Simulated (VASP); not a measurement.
An input for the unnamed code (written as the equivalent of a VASP run, and not itself run):

Unnamed-code input:
```yaml
crystal:
  lattice:
    - [4.0457279, 0.0000000, 0.0000000]
    - [0.0000000, 4.0457279, 0.0000000]
    - [0.0000000, 0.0000000, 3.8838988]
  atoms:
    - { symbol: Tl, position: [0.0000000, 0.0000000, 0.0000000] }
    - { symbol: Br, position: [0.5000000, 0.5000000, 0.5000000] }
kpoints:
  mp_grid: { grid: [6, 6, 6] }
hamiltonian:
  xc: pbe
  pseudopotentials: { kind: paw }
scf:
  occupations: { method: gaussian, width: 0.05 }
  max_iter: 100
output: { forces: true, stress: true, eigenvalues: true }
```

**Question.** Write the VASP files for the same calculation (PBE).

**Answer.** One answer among several that fit: 
INCAR:
```
# general
SYSTEM  = TlBr
PREC    = Accurate
ENCUT   = 480   # plane-wave cut-off (eV)
LREAL   = .FALSE.   # projection in real space or not
LASPH   = .TRUE.   # aspherical one-centre terms

# electronic loop
EDIFF   = 1E-7   # SCF stop (eV)
NELM    = 100
ALGO    = Normal   # blocked Davidson
LMAXMIX = 4   # l cut-off of mixed one-centre charges

# smearing
ISMEAR  = 0
SIGMA   = 0.05   # width (eV)

# functional
GGA     = PE   # PBE

# ions
ISIF    = 2

# output
LWAVE   = .FALSE.
LCHARG  = .FALSE.
```

**POSCAR**
```
TlBr
1.0
  4.0457278653   0.0000000000   0.0000000000
  0.0000000000   4.0457278653   0.0000000000
  0.0000000000   0.0000000000   3.8838987507
Tl Br
1 1
Cart
  0.0000000000   0.0000000000   0.0000000000
  2.0228639326   2.0228639326   1.9419493753
```

**KPOINTS**
```
Automatic mesh
0
Gamma
6 6 6
0 0 0
```

POTCAR, in this order: Tl_d Br (PBE.64 set). Program: vasp_std.

The two are equivalent in intent, not identical: each code has its own PAW files, so the cut-off isn't converted (ENCUT is set for VASP's; basis.ecutwfc is left out, and the unnamed code then takes the one that its files recommend); the unnamed code stops its SCF on the density residual and VASP on the energy change (EDIFF).

The compound is TlBr in the CsCl type structure. This cell was strained or had an atom moved on purpose.
